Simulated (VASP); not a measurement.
Calculation: r2SCAN meta-GGA, VASP's PBE PAW potentials (set 64) (plane waves; VASP 6.6.1).

A VASP calculation is set up with these files.

**INCAR**
```
! general
SYSTEM   =  CoF2
PREC     =  Accurate
ENCUT    =  520   ! plane-wave cut-off (eV)
LREAL    =  .FALSE.   ! projection in real space or not
LASPH    =  .TRUE.   ! aspherical one-centre terms

! electronic loop
EDIFF    =  1E-6   ! SCF stop (eV)
NELM     =  100   ! most electronic steps
ALGO     =  Normal
LMAXMIX  =  4   ! l cut-off of mixed one-centre charges
LMIXTAU  =  .TRUE.

! smearing
ISMEAR   =  0
SIGMA    =  0.05   ! width (eV)

! functional
METAGGA  =  R2SCAN

! spin
ISPIN    =  2

! ions
IBRION   =  2   ! conjugate gradients
NSW      =  60
ISIF     =  3
EDIFFG   =  -0.02   ! ionic stop

! output
LWAVE    =  .FALSE.
LCHARG   =  .FALSE.
LORBIT   =  10
```

File POSCAR:
```
CoF2
1.0
  4.6452701148   0.0000000000   0.0000000000
  0.0000000000   4.6452701148   0.0000000000
  0.0000000000   0.0000000000   3.2032936688
Co F
2 4
Cart
  0.0000000000   4.6452701148   0.0000000000
  2.3226350574   2.3226350574   1.6016468344
  1.4119962741   1.4119962741   3.2032936688
  3.2332738407   3.2332738407   0.0000000000
  0.9106387833   3.7346313315   1.6016468344
  3.7346313315   0.9106387833   1.6016468344
```

**KPOINTS**
```
kpoints
0
G
 5 5 6
0 0 0
```

POTCAR, in this order: Co F (PBE.64 set). Program: vasp_std. The INCAR's line for the spin-polarised start is left out here.

Output

**OUTCAR**
```
 ion  position               nearest neighbor table
   1  0.000  0.000  0.000-   3 2.00   4 2.00   5 2.06   6 2.06   5 2.06   6 2.06
   2  0.500  0.500  0.500-   5 2.00   6 2.00   3 2.06   4 2.06   3 2.06   4 2.06
   3  0.304  0.304  0.000-   1 2.00   2 2.06   2 2.06
   4  0.696  0.696  0.000-   1 2.00   2 2.06   2 2.06
   5  0.196  0.804  0.500-   2 2.00   1 2.06   1 2.06
   6  0.804  0.196  0.500-   2 2.00   1 2.06   1 2.06
  LATTYP: Found a simple tetragonal cell.
 ALAT       =     4.6452701148
 C/A-ratio  =     0.6895817874
 Subroutine PRICEL returns:
 Original cell was already a primitive cell.
 Subroutine GETGRP returns: Found 16 space group operations
The static configuration has the point symmetry D_2h.
 The point group associated with its full space group is D_4h.
The dynamic configuration has the point symmetry D_2h.
The overall configuration has the point symmetry D_2h.
 Subroutine INISYM returns: Found 16 space group operations
 Subroutine IBZKPT returns following result:
 Found     24 irreducible k-points:

 Following reciprocal coordinates:
            Coordinates               Weight
  0.000000  0.000000  0.000000      1.000000
  0.200000  0.000000  0.000000      4.000000
  0.400000  0.000000  0.000000      4.000000
  0.200000  0.200000  0.000000      4.000000
  0.400000  0.200000  0.000000      8.000000
  0.400000  0.400000  0.000000      4.000000
  0.000000  0.000000  0.166667      2.000000
  0.200000  0.000000  0.166667      8.000000
  0.400000  0.000000  0.166667      8.000000
  0.200000  0.200000  0.166667      8.000000
  0.400000  0.200000  0.166667     16.000000
  0.400000  0.400000  0.166667      8.000000
  0.000000  0.000000  0.333333      2.000000
  0.200000  0.000000  0.333333      8.000000
  0.400000  0.000000  0.333333      8.000000
  0.200000  0.200000  0.333333      8.000000
  0.400000  0.200000  0.333333     16.000000
  0.400000  0.400000  0.333333      8.000000
  0.000000  0.000000  0.500000      1.000000
  0.200000  0.000000  0.500000      4.000000
  0.400000  0.000000  0.500000      4.000000
  0.200000  0.200000  0.500000      4.000000
  0.400000  0.200000  0.500000      8.000000
  0.400000  0.400000  0.500000      4.000000
   k-points           NKPTS =     24   k-points in BZ     NKDIM =     24   number of bands    NBANDS=     30
   number of dos      NEDOS =    301   number of ions     NIONS =      6
   total plane-waves  NPLWV =  31104
   dimension x,y,z NGX =    36 NGY =   36 NGZ =   24
   dimension x,y,z NGXF=    72 NGYF=   72 NGZF=   48
   ions per type =               2   4
   PREC   = accura    normal or accurate (medium, high low for compatibility)
   ISTART =      0    job   : 0-new  1-cont  2-samecut
   ICHARG =      2    charge: 1-file 2-atom 10-const
   ISPIN  =      2    spin polarized calculation?
   LNONCOLLINEAR =      F non collinear calculations
   LSORBIT =      F    spin-orbit coupling
   INIWAV =      1    electr: 0-lowe 1-rand  2-diag
   ENCUT  =  520.0 eV  38.22 Ry    6.18 a.u.   8.64  8.64  5.96*2*pi/ulx,y,z
   NELM   =    100;   NELMIN=  2; NELMDL= -5     # of ELM steps
   EDIFF  = 0.1E-05   stopping-criterion for ELM
   LREAL  =      F    real-space projection
   NLSPLINE    = F    spline interpolate recip. space projectors
   LMAXMIX     =    4 max onsite mixed and CHGCAR
   VOSKOWN=      0    Vosko Wilk Nusair interpolation
   EDIFFG = -.2E-01   stopping-criterion for IOM
   NSW    =     60    number of steps for IOM
   NBLOCK =      1;   KBLOCK =     60    inner block; outer block
   IBRION =      2    ionic relax: 0-MD 1-quasi-New 2-CG
   NFREE  =      1    steps in history (QN), initial steepest desc. (CG)
   ISIF   =      3    stress and relaxation
   ISYM   =      2    0-nonsym 1-usesym 2-fastsym
   TEIN   =    0.0    initial temperature
...
```

### OSZICAR
```
       N       E                     dE             d eps       ncg     rms          rms(c)
DAV:   1     0.522827799758E+03    0.52283E+03   -0.23522E+04  2880   0.179E+03
DAV:   2     0.130433641703E+00   -0.52270E+03   -0.47512E+03  3098   0.454E+02
DAV:   3    -0.657818490627E+02   -0.65912E+02   -0.64897E+02  3392   0.191E+02
DAV:   4    -0.675388555141E+02   -0.17570E+01   -0.17509E+01  3244   0.341E+01
DAV:   5    -0.675986464177E+02   -0.59791E-01   -0.59780E-01  3982   0.566E+00    0.216E+01
DAV:   6    -0.547280263130E+02    0.12871E+02   -0.53629E+01  3850   0.811E+01    0.272E+01
DAV:   7    -0.515565526182E+02    0.31715E+01   -0.47909E+00  3798   0.302E+01    0.150E+01
DAV:   8    -0.516773689535E+02   -0.12082E+00   -0.16750E+00  3638   0.162E+01    0.879E+00
DAV:   9    -0.523285049121E+02   -0.65114E+00   -0.13134E+00  3564   0.102E+01    0.185E+00
DAV:  10    -0.522982964346E+02    0.30208E-01   -0.11029E-01  3802   0.503E+00    0.961E-01
DAV:  11    -0.523221233771E+02   -0.23827E-01   -0.62153E-02  3512   0.280E+00    0.561E-01
DAV:  12    -0.523255790950E+02   -0.34557E-02   -0.55239E-03  4152   0.812E-01    0.189E-01
DAV:  13    -0.523268024470E+02   -0.12234E-02   -0.86806E-04  3882   0.379E-01    0.548E-02
DAV:  14    -0.523267879820E+02    0.14465E-04   -0.98328E-05  3856   0.919E-02    0.307E-02
DAV:  15    -0.523267953886E+02   -0.74066E-05   -0.37037E-05  3240   0.538E-02    0.140E-02
DAV:  16    -0.523267999274E+02   -0.45388E-05   -0.55470E-06  2996   0.301E-02    0.563E-03
DAV:  17    -0.523268023346E+02   -0.24071E-05   -0.18171E-06  1898   0.139E-02    0.174E-03
DAV:  18    -0.523268022262E+02    0.10838E-06   -0.46755E-07  1572   0.707E-03
   1 F= -.52326802E+02 E0= -.52326802E+02  d E =-.523268E+02  mag=     6.0000
```

File OUTCAR:
```
------------------------ aborting loop because EDIFF is reached ----------------------------------------
  FORCE on cell =-STRESS in cart. coord.  units (eV):
  Direction    XX          YY          ZZ          XY          YZ          ZX
  --------------------------------------------------------------------------------------
  Total        0.0480128      0.0480128     -0.0530933      0.0000000      0.0000000      0.0000000
  in kB        1.1128818      1.1128818     -1.2306405      0.0000000      0.0000000      0.0000000
  external PRESSURE =       0.3317077 kB  Pullay stress =       0.0000000 kB
  volume of cell :       69.12
      direct lattice vectors                 reciprocal lattice vectors
     4.645270115  0.000000000  0.000000000     0.215272734  0.000000000  0.000000000
     0.000000000  4.645270115  0.000000000     0.000000000  0.215272734  0.000000000
     0.000000000  0.000000000  3.203293669     0.000000000  0.000000000  0.312178683
 POSITION                                       TOTAL-FORCE (eV/Angst)
 -----------------------------------------------------------------------------------
      0.00000      0.00000      0.00000         0.000000     -0.000000      0.000000
      2.32264      2.32264      1.60165         0.000000     -0.000000      0.000000
      1.41200      1.41200      0.00000         0.008337      0.008337     -0.000000
      3.23327      3.23327      0.00000        -0.008337     -0.008337      0.000000
      0.91064      3.73463      1.60165        -0.008337      0.008337      0.000000
      3.73463      0.91064      1.60165         0.008337     -0.008337      0.000000
 -----------------------------------------------------------------------------------
    total drift:                               -0.000000      0.000000     -0.000000
  FREE ENERGIE OF THE ION-ELECTRON SYSTEM (eV)
  ---------------------------------------------------
  free  energy   TOTEN  =       -52.3268022262 eV

  energy  without entropy=      -52.3268022262  energy(sigma->0) =      -52.32680223

 total charge

# of ion       s       p       d       tot
------------------------------------------
    1        0.253   0.328   7.059   7.640
    2        0.253   0.328   7.059   7.640
    3        1.738   4.398   0.000   6.135
    4        1.738   4.398   0.000   6.135
    5        1.738   4.398   0.000   6.135
    6        1.738   4.398   0.000   6.135
--------------------------------------------------
tot          7.456  18.247  14.118  39.821

 magnetization (x)

# of ion       s       p       d       tot
------------------------------------------
    1        0.018   0.017   2.740   2.775
    2        0.018   0.017   2.740   2.775
    3        0.008   0.090   0.000   0.098
    4        0.008   0.090   0.000   0.098
    5        0.008   0.090   0.000   0.098
    6        0.008   0.090   0.000   0.098
--------------------------------------------------
tot          0.067   0.396   5.480   5.943

 reached required accuracy - stopping structural energy minimisation
```
(Selected blocks of OUTCAR.)

The run starts with the two Co moments parallel and stays ferromagnetic; real CoF2 orders antiferromagnetically at low temperature. Other spin orders were not tried in this run.

The structure comes from a computed database's CoF2 entry (P4_2/mnm); how it stands against other phases isn't given here. It was relaxed first. The start is the result of an earlier pass.
